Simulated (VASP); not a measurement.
Take AlP (zinc blende), with a static lattice, in VASP with PAW potentials, and its lattice constant a.

Question: One run gives 5.490 Å. Which level is it?
(A) RPBE
(B) PBE-D4
(C) PBE-D3(BJ)
(D) rev-vdW-DF2

Answer: D, rev-vdW-DF2.  The others give 5.539 (RPBE), 5.450 (PBE-D3(BJ)), 5.450 (PBE-D4).

Only levels that ran to the end are used. Left out are those held back, those with too coarse a band path, GW runs whose mesh misses a band edge, hybrids' fits of cells that aren't cubic and levels without matching references; a question may draw on a part of the rest.

The compound is AlP in the zinc blende structure.
